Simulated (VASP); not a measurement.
These are PBE GGA, VASP's PBE PAW potentials (set 64) (plane waves; VASP) values and carry that method's errors. Each cell was relaxed at this level.

Task: Which of these has an unstable (imaginary) mode at Γ?
A. Pt3Ti, Pm-3m (221)
B. HfB2, P6/mmm (191)
C. KTaO3, Pm-3m (221)
D. AlP, F-43m (216)

Result: C, KTaO3, Pm-3m (221). Its optical Γ-point modes are 69i (×3), 179 (×3), 263 (×3), 505 (×3) cm⁻¹.
